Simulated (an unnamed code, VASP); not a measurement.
# PtS2: VASP beside the unnamed code

Wanted: the spread between two codes on one cell, functional and k mesh. The cell is taken from a series of runs on this material, whose earlier steps may have relaxed, scaled, displaced or heated it; both programs get it as it stands.

Program: the unnamed code. Level of theory: plane waves, with VASP 6.6.1 beside it; PBE. Results are calculated unless marked as measured.

## Step 1: Starting point

The cell holds 3 atoms: 1 Pt and 2 S. Its edges and angles: a = 3.487 Å, b = 3.487 Å, c = 30.000 Å, α = 90.0°, β = 90.0°, γ = 120.0°. It derives from PtS2. Vacuum lies along c.

## Step 2: VASP: zone-centre phonons, PBE

Second derivatives magnify differences that forces hide, and they need a tight electronic threshold.

Lines of VASP's logs that name or quote its potential files are left out.

INCAR

```
SYSTEM = PtS2
PREC = Accurate
ENCUT = 500
EDIFF = 1E-08
NELM = 120
ISMEAR = 1
SIGMA = 0.2
LREAL = .FALSE.
ALGO = Normal
GGA = PE
NBANDS = 17
LASPH = .TRUE.
LORBIT = 11
LWAVE = .FALSE.
LCHARG = .FALSE.
ISIF = 2
IBRION = 8
GGA_COMPAT = .FALSE.
NELMDL = -8
KPAR = 2
```

POSCAR

```
PtS2
1.0
    3.4867210453      0.0000000000      0.0000000000
   -1.7433605227      3.0195890011      0.0000000000
    0.0000000000      0.0000000000     30.0000000000
Pt S
1 2
Direct
    0.3333333333      0.6666666667      0.3333333333
    0.6666666666      0.3333333334      0.3795907371
    0.6666666666      0.3333333334      0.2870759295
```

KPOINTS

```
Automatic mesh
0
Gamma
18 18 1
0 0 0
```

PAW data sets: Pt and S (PBE family, release 64).

Run with:

```bash
$ mpirun -np 2 vasp_std
```

Numbers of over 12 decimals in the logs are rounded to 6 here.

The log of the run:

```text
[banner, memory and clock lines left out]
running    2 mpi-ranks, on    1 nodes
 distrk:  each k-point on    1 cores,    2 groups
 distr:  one band on    1 cores,    1 groups

 POSCAR found type information on POSCAR PtS
 POSCAR found :  2 types and       3 ions
 LDA part: xc-table for (Slater+PW92), standard interpolation
 POSCAR, INCAR and KPOINTS ok, starting setup
 FFT: planning ... GRIDC
 FFT: planning ... GRID_SOFT
 FFT: planning ... GRID
 WAVECAR not read
 entering main loop
       N       E                     dE             d eps       ncg     rms          rms(c)
DAV:   1     0.174289021296E+03    0.17429E+03   -0.68998E+03  1258   0.887E+02
DAV:   2     0.541771290031E+01   -0.16887E+03   -0.16024E+03  2076   0.164E+02
DAV:   3    -0.142949334380E+02   -0.19713E+02   -0.19458E+02  1584   0.704E+01
DAV:   4    -0.146953435947E+02   -0.40041E+00   -0.39738E+00  1794   0.119E+01
DAV:   5    -0.147032315842E+02   -0.78880E-02   -0.78856E-02  1692   0.166E+00
DAV:   6    -0.147035627632E+02   -0.33118E-03   -0.33116E-03  1904   0.323E-01
DAV:   7    -0.147035722088E+02   -0.94455E-05   -0.94455E-05  1726   0.444E-02
DAV:   8    -0.147035726795E+02   -0.47079E-06   -0.47045E-06  1968   0.848E-03    0.180E+01
DAV:   9    -0.140869199487E+02    0.61665E+00   -0.90126E+00  1718   0.231E+01    0.135E+01
DAV:  10    -0.138328871782E+02    0.25403E+00   -0.36224E+00  1565   0.185E+01    0.506E+00
DAV:  11    -0.136628362020E+02    0.17005E+00   -0.50964E-01  1510   0.588E+00    0.666E-01
DAV:  12    -0.136587902542E+02    0.40459E-02   -0.44550E-02  1608   0.154E+00    0.237E-01
DAV:  13    -0.136589816986E+02   -0.19144E-03   -0.22500E-03  1622   0.342E-01    0.162E-01
DAV:  14    -0.136590425351E+02   -0.60837E-04   -0.33603E-04  1534   0.167E-01    0.103E-01
[...]
DAV:  23    -0.136590231814E+02   -0.22850E-06   -0.50588E-08  1352   0.103E-03    0.203E-04
DAV:  24    -0.136590232952E+02   -0.11374E-06   -0.19779E-09  1418   0.223E-04    0.166E-04
DAV:  25    -0.136590235133E+02   -0.21814E-06   -0.71691E-09  1115   0.217E-04    0.153E-04
DAV:  26    -0.136590235704E+02   -0.57116E-07   -0.47946E-10  1369   0.858E-05    0.641E-05
DAV:  27    -0.136590236184E+02   -0.47957E-07   -0.62926E-10  1308   0.101E-04    0.705E-05
DAV:  28    -0.136590236329E+02   -0.14533E-07    0.59893E-11  1357   0.397E-05    0.263E-05
DAV:  29    -0.136590236490E+02   -0.16068E-07    0.18354E-10  1319   0.268E-05    0.597E-06
DAV:  30    -0.136590236566E+02   -0.76052E-08    0.22683E-10  1312   0.193E-05
   1 F= -.13659024E+02 E0= -.13658327E+02  d E =-.209099E-02
 Linear response reoptimize wavefunctions to high precision
DAV:   1    -0.136590236606E+02   -0.40209E-08    0.23994E-10  1319   0.155E-05
DAV:   2    -0.136590236606E+02    0.20009E-10    0.25641E-10  1113   0.288E-06
 Linear response DOF=           4
 Linear response progress:
  Degree of freedom:   1/  4
       N       E                     dE             d eps       ncg     rms          rms(c)
RMM:   1    -0.256044525368E+00   -0.25604E+00   -0.28474E-01  9934   0.329E+00
RMM:   2    -0.249851912806E+00    0.61926E-02   -0.83226E-03  8707   0.528E-01    0.218E-01
RMM:   3    -0.249856762135E+00   -0.48493E-05   -0.46053E-04  8751   0.127E-01    0.134E-01
RMM:   4    -0.250590978899E+00   -0.73422E-03   -0.66028E-04  9157   0.141E-01    0.276E-02
RMM:   5    -0.250561420873E+00    0.29558E-04   -0.33687E-05  9146   0.382E-02    0.963E-03
RMM:   6    -0.250562577657E+00   -0.11568E-05   -0.51111E-06  9577   0.120E-02    0.192E-03
RMM:   7    -0.250551655151E+00    0.10923E-04   -0.35355E-06  9760   0.551E-03    0.961E-04
RMM:   8    -0.250544648773E+00    0.70064E-05   -0.48641E-06  9940   0.137E-03    0.318E-04
RMM:   9    -0.250542963629E+00    0.16851E-05   -0.13221E-06 10085   0.459E-04    0.126E-04
RMM:  10    -0.250541862012E+00    0.11016E-05   -0.26743E-07  9867   0.279E-04    0.294E-05
RMM:  11    -0.250542018455E+00   -0.15644E-06   -0.33097E-07 10651   0.125E-04    0.193E-05
RMM:  12    -0.250542222780E+00   -0.20432E-06   -0.43703E-08 10128   0.891E-05    0.383E-06
RMM:  13    -0.250542261338E+00   -0.38558E-07   -0.37498E-08 10781   0.685E-05    0.251E-06
RMM:  14    -0.250542279214E+00   -0.17876E-07   -0.15290E-08 10272   0.655E-05    0.887E-07
RMM:  15    -0.250542284341E+00   -0.51269E-08   -0.25915E-08  9995   0.635E-05    0.450E-07
 first order change of Fermi-energy   0.82112E-03
 force on displaced ion       1 direction 1 :   0.905  -0.011   0.000
 Linear response progress:
  Degree of freedom:   2/  4
       N       E                     dE             d eps       ncg     rms          rms(c)
RMM:   1    -0.296338054955E+00   -0.29634E+00   -0.26479E-01  2356   0.326E+00
RMM:   2    -0.289716864639E+00    0.66212E-02   -0.86906E-03  2018   0.604E-01    0.318E-01
RMM:   3    -0.291279412750E+00   -0.15625E-02   -0.54474E-03  2292   0.296E-01    0.286E-01
RMM:   4    -0.288755086804E+00    0.25243E-02   -0.22543E-03  2247   0.197E-01    0.140E-01
RMM:   5    -0.289262105121E+00   -0.50702E-03   -0.18655E-04  2157   0.868E-02    0.161E-02
RMM:   6    -0.289323243676E+00   -0.61139E-04   -0.59728E-06  2215   0.159E-02    0.658E-03
RMM:   7    -0.289319540053E+00    0.37036E-05   -0.31287E-06  2201   0.929E-03    0.299E-03
RMM:   8    -0.289314580254E+00    0.49598E-05   -0.36277E-07  2256   0.279E-03    0.161E-03
RMM:   9    -0.289310128076E+00    0.44522E-05   -0.27662E-07  2266   0.180E-03    0.357E-04
RMM:  10    -0.289310451941E+00   -0.32386E-06   -0.78380E-08  2255   0.608E-04    0.231E-04
RMM:  11    -0.289310800074E+00   -0.34813E-06   -0.18509E-07  2257   0.413E-04    0.159E-04
RMM:  12    -0.289310617924E+00    0.18215E-06   -0.53053E-07  2284   0.691E-04    0.961E-05
RMM:  13    -0.289310625216E+00   -0.72924E-08    0.14985E-07  2342   0.227E-04    0.452E-05
RMM:  14    -0.289310557598E+00    0.67619E-07    0.20680E-07  2393   0.267E-04    0.190E-05
RMM:  15    -0.289310533760E+00    0.23837E-07   -0.68190E-08  2373   0.146E-04    0.151E-05
RMM:  16    -0.289310499152E+00    0.34609E-07    0.18649E-07  2402   0.124E-04    0.780E-06
RMM:  17    -0.289310504598E+00   -0.54464E-08   -0.47011E-08  2445   0.130E-04    0.359E-06
 first order change of Fermi-energy  -0.80301E-04
 force on displaced ion       1 direction 3 :  -0.000  -0.000  -1.209
 Linear response progress:
  Degree of freedom:   3/  4
       N       E                     dE             d eps       ncg     rms          rms(c)
RMM:   1    -0.976480345382E-01   -0.97648E-01    0.87390E-03 13548   0.202E+00
RMM:   2    -0.960101640339E-01    0.16379E-02   -0.27616E-03  9164   0.320E-01    0.132E-01
RMM:   3    -0.960962579828E-01   -0.86094E-04   -0.12029E-04  9060   0.706E-02    0.718E-02
RMM:   4    -0.963158868379E-01   -0.21963E-03   -0.32180E-05  9620   0.392E-02    0.135E-02
RMM:   5    -0.963375836405E-01   -0.21697E-04   -0.59717E-07  9983   0.939E-03    0.408E-03
RMM:   6    -0.963254633957E-01    0.12120E-04   -0.87780E-07 10107   0.313E-03    0.144E-03
RMM:   7    -0.963265559285E-01   -0.10925E-05    0.73855E-08 10092   0.117E-03    0.113E-03
RMM:   8    -0.963288428484E-01   -0.22869E-05    0.20707E-07  9954   0.772E-04    0.206E-04
RMM:   9    -0.963289785094E-01   -0.13566E-06    0.80269E-08 10340   0.262E-04    0.103E-04
RMM:  10    -0.963289349952E-01    0.43514E-07   -0.31271E-09 10167   0.166E-04    0.358E-05
RMM:  11    -0.963288931436E-01    0.41852E-07   -0.38046E-08 10428   0.117E-04    0.746E-06
RMM:  12    -0.963289294071E-01   -0.36263E-07   -0.11145E-07 10790   0.865E-05    0.440E-06
RMM:  13    -0.963289555326E-01   -0.26125E-07   -0.10243E-07 10321   0.835E-05    0.142E-06
RMM:  14    -0.963289547477E-01    0.78484E-09   -0.12027E-07 10381   0.791E-05    0.885E-07
RMM:  15    -0.963289534434E-01    0.13044E-08   -0.14140E-07  9129   0.784E-05    0.176E-07
RMM:  16    -0.963289539362E-01   -0.49281E-09   -0.14482E-07  8759   0.783E-05    0.118E-07
RMM:  17    -0.963289546971E-01   -0.76089E-09   -0.14349E-07  8605   0.783E-05    0.682E-08
 first order change of Fermi-energy  -0.38246E-03
 force on displaced ion       2 direction 1 :  -0.734  -0.004   0.000
 Linear response progress:
  Degree of freedom:   4/  4
       N       E                     dE             d eps       ncg     rms          rms(c)
RMM:   1    -0.144938918936E+00   -0.14494E+00    0.26129E-03  2841   0.197E+00
RMM:   2    -0.143224968996E+00    0.17139E-02   -0.25454E-03  2090   0.321E-01    0.314E-01
RMM:   3    -0.143312928328E+00   -0.87959E-04   -0.11680E-03  2251   0.151E-01    0.204E-01
RMM:   4    -0.143248336226E+00    0.64592E-04   -0.16300E-03  2313   0.163E-01    0.173E-01
RMM:   5    -0.142713076644E+00    0.53526E-03   -0.26110E-04  2248   0.724E-02    0.151E-02
RMM:   6    -0.142725939594E+00   -0.12863E-04   -0.95803E-06  2262   0.155E-02    0.610E-03
RMM:   7    -0.142727722040E+00   -0.17824E-05   -0.11110E-06  2210   0.656E-03    0.287E-03
RMM:   8    -0.142725883381E+00    0.18387E-05   -0.31612E-07  2245   0.270E-03    0.111E-03
RMM:   9    -0.142723854301E+00    0.20291E-05   -0.26419E-08  2257   0.894E-04    0.487E-04
RMM:  10    -0.142722749400E+00    0.11049E-05   -0.15831E-08  2277   0.717E-04    0.173E-04
RMM:  11    -0.142723082943E+00   -0.33354E-06    0.56449E-08  2232   0.431E-04    0.797E-05
RMM:  12    -0.142722814446E+00    0.26850E-06    0.32687E-07  2336   0.355E-04    0.580E-05
RMM:  13    -0.142722759510E+00    0.54936E-07    0.32632E-07  2360   0.230E-04    0.329E-05
RMM:  14    -0.142722861669E+00   -0.10216E-06    0.28844E-07  2372   0.192E-04    0.160E-05
[...]
RMM:  18    -0.142723009908E+00   -0.20940E-07    0.29549E-07  2450   0.117E-04    0.188E-06
RMM:  19    -0.142723012715E+00   -0.28068E-08    0.26530E-07  2305   0.997E-05    0.126E-06
RMM:  20    -0.142723014531E+00   -0.18161E-08    0.27484E-07  2256   0.101E-04    0.439E-07
RMM:  21    -0.142723015965E+00   -0.14337E-08    0.25918E-07  2246   0.972E-05    0.450E-07
RMM:  22    -0.142723016028E+00   -0.63182E-10    0.27951E-07  2131   0.962E-05    0.193E-07
RMM:  23    -0.142723015932E+00    0.96058E-10    0.27086E-07  1957   0.960E-05    0.117E-07
RMM:  24    -0.142723015773E+00    0.15928E-09    0.27279E-07  2027   0.960E-05    0.107E-07
RMM:  25    -0.142723015706E+00    0.66325E-10    0.27536E-07  2045   0.960E-05    0.688E-08
 first order change of Fermi-energy  -0.96002E+00
 force on displaced ion       2 direction 3 :  -0.000  -0.000  -5.796
 Linear response finished
```

Parts of OUTCAR (step 2):

```text
ion  position               nearest neighbor table
   1  0.333  0.667  0.333-   3 2.45   2 2.45   3 2.45   2 2.45   3 2.45   2 2.45
   2  0.667  0.333  0.380-   1 2.45   1 2.45   1 2.45   3 2.78
   3  0.667  0.333  0.287-   1 2.45   1 2.45   1 2.45   2 2.78

  LATTYP: Found a hexagonal cell.
 ALAT       =     3.4867210453
 C/A-ratio  =     8.6040723104

 Subroutine GETGRP returns: Found 12 space group operations
 (whereof  6 operations were pure point group operations)

The static configuration has the point symmetry C_3v.
 The point group associated with its full space group is D_3h.

 Found     37 irreducible k-points:

   k-points           NKPTS =     37   k-points in BZ     NKDIM =     37   number of bands    NBANDS=     17

   dimension x,y,z NGX =    28 NGY =   28 NGZ =  224
   dimension x,y,z NGXF=    56 NGYF=   56 NGZF=  448

   ENCUT  =  500.0 eV  36.75 Ry    6.06 a.u.   6.36  6.36 54.70*2*pi/ulx,y,z

   NELECT =      22.0000    total number of electrons

 k-points in reciprocal lattice and weights: Automatic mesh
   0.00000000  0.00000000  0.00000000       0.003
   0.05555556 -0.00000000  0.00000000       0.019
   0.11111111 -0.00000000  0.00000000       0.019
   0.16666667 -0.00000000  0.00000000       0.019
   0.22222222  0.00000000  0.00000000       0.019
   0.27777778 -0.00000000  0.00000000       0.019
   0.33333333 -0.00000000  0.00000000       0.019
   0.38888889  0.00000000  0.00000000       0.019
   0.44444444  0.00000000  0.00000000       0.019
[...]
0.33333333  0.27777778  0.00000000       0.037
   0.33333333  0.33333333  0.00000000       0.006

 average (electrostatic) potential at core
       1 -77.8713       2 -95.6856       3 -95.6856

  Total       -0.1291657     -0.1291657     -0.1433954      0.0000000      0.0000000      0.0000000
  in kB       -0.6551962     -0.6551962     -0.7273768      0.0000000      0.0000000      0.0000000
  external PRESSURE =      -0.6792564 kB  Pullay stress =       0.0000000 kB

  energy-cutoff  :      500.00
  volume of cell :      315.85
      direct lattice vectors                 reciprocal lattice vectors
     3.486721045  0.000000000  0.000000000     0.286802410  0.165585449  0.000000000
    -1.743360523  3.019589001  0.000000000     0.000000000  0.331170898  0.000000000
     0.000000000  0.000000000 30.000000000     0.000000000  0.000000000  0.033333333

 POSITION                                       TOTAL-FORCE (eV/Angst)
 -----------------------------------------------------------------------------------
     -0.00000      2.01306     10.00000        -0.000000      0.000000     -0.000000
      1.74336      1.00653     11.38772         0.000000     -0.000000     -0.041649
      1.74336      1.00653      8.61228        -0.000000     -0.000000      0.041649
 -----------------------------------------------------------------------------------
    total drift:                                0.000000     -0.000000      0.000022

 Eigenvectors and eigenvalues of the dynamical matrix
 ----------------------------------------------------

   1 f  =    9.151251 THz    57.499007 2PiTHz  305.252882 cm-1    37.846517 meV
             X         Y         Z           dx          dy          dz
     -0.000000  2.013059 10.000000     0.000000    0.000000    0.000000
      1.743361  1.006530 11.387722    -0.000000   -0.000000   -0.707107
      1.743361  1.006530  8.612278     0.000000    0.000000    0.707107

   2 f  =    3.822304 THz    24.016242 2PiTHz  127.498325 cm-1    15.807770 meV
             X         Y         Z           dx          dy          dz
     -0.000000  2.013059 10.000000     0.000000    0.000000   -0.000000
      1.743361  1.006530 11.387722     0.636626   -0.307746   -0.000000
      1.743361  1.006530  8.612278    -0.636626    0.307746   -0.000000

   3 f  =    3.822304 THz    24.016242 2PiTHz  127.498325 cm-1    15.807770 meV
             X         Y         Z           dx          dy          dz
     -0.000000  2.013059 10.000000     0.000000   -0.000000   -0.000000
      1.743361  1.006530 11.387722     0.307746    0.636626    0.000000
      1.743361  1.006530  8.612278    -0.307746   -0.636626    0.000000

   4 f  =    2.474725 THz    15.549157 2PiTHz   82.547945 cm-1    10.234636 meV
             X         Y         Z           dx          dy          dz
     -0.000000  2.013059 10.000000     0.000000    0.000000    0.497299
      1.743361  1.006530 11.387722     0.000000    0.000000   -0.613471
      1.743361  1.006530  8.612278    -0.000000   -0.000000   -0.613471

   5 f  =    0.003882 THz     0.024390 2PiTHz    0.129485 cm-1     0.016054 meV
             X         Y         Z           dx          dy          dz
     -0.000000  2.013059 10.000000    -0.317554    0.806335   -0.000000
      1.743361  1.006530 11.387722    -0.129289    0.328292   -0.000000
      1.743361  1.006530  8.612278    -0.129289    0.328292   -0.000000

   6 f  =    0.003882 THz     0.024390 2PiTHz    0.129485 cm-1     0.016054 meV
             X         Y         Z           dx          dy          dz
     -0.000000  2.013059 10.000000    -0.806335   -0.317554    0.000000
      1.743361  1.006530 11.387722    -0.328292   -0.129289    0.000000
      1.743361  1.006530  8.612278    -0.328292   -0.129289    0.000000

   7 f/i=    0.000300 THz     0.001887 2PiTHz    0.010016 cm-1     0.001242 meV
             X         Y         Z           dx          dy          dz
     -0.000000  2.013059 10.000000    -0.000000    0.000000    0.867579
      1.743361  1.006530 11.387722    -0.000000    0.000000    0.351644
      1.743361  1.006530  8.612278    -0.000000    0.000000    0.351644

   8 f/i=    2.133541 THz    13.405435 2PiTHz   71.167275 cm-1     8.823614 meV
             X         Y         Z           dx          dy          dz
     -0.000000  2.013059 10.000000     0.217161    0.449249   -0.000000
      1.743361  1.006530 11.387722    -0.266690   -0.551711   -0.000000
      1.743361  1.006530  8.612278    -0.266690   -0.551711   -0.000000

   9 f/i=    2.133541 THz    13.405435 2PiTHz   71.167275 cm-1     8.823614 meV
             X         Y         Z           dx          dy          dz
     -0.000000  2.013059 10.000000    -0.449249    0.217161    0.000000
      1.743361  1.006530 11.387722     0.551711   -0.266690   -0.000000
      1.743361  1.006530  8.612278     0.551711   -0.266690   -0.000000

 ELASTIC MODULI CONTR FROM IONIC RELAXATION (kBar)
 Direction    XX          YY          ZZ          XY          YZ          ZX
 --------------------------------------------------------------------------------
 XX        -130.0552   -130.0552   -167.3308      0.0000      0.0000      0.0000
 YY        -130.0552   -130.0552   -167.3308      0.0000     -0.0000      0.0000
 ZZ        -167.3308   -167.3308   -215.2901      0.0000     -0.0000      0.0000
 XY           0.0000      0.0000      0.0000     -0.0000     -0.0000     -0.0000
 YZ           0.0000     -0.0000     -0.0000     -0.0000    -36.2272      0.0000
 ZX           0.0000      0.0000      0.0000     -0.0000      0.0000    -32.3624
 --------------------------------------------------------------------------------
```

[end of part 1 of 2]

[Lines on the potential files, build, host, timing and source positions are cut from VASP's logs without a mark.]

[Logs are printed without paths, hosts, clocks, repeated set-up lines and the standing remarks that a program may print on its own settings, such as how far it seeks lower states.]

[Hosts, paths, dates, database ids (printed as entryN), source tags and the programs' standing remarks are cut or masked in the printed files.]

[VASP runs that did not converge can be left out without a line of their own.]
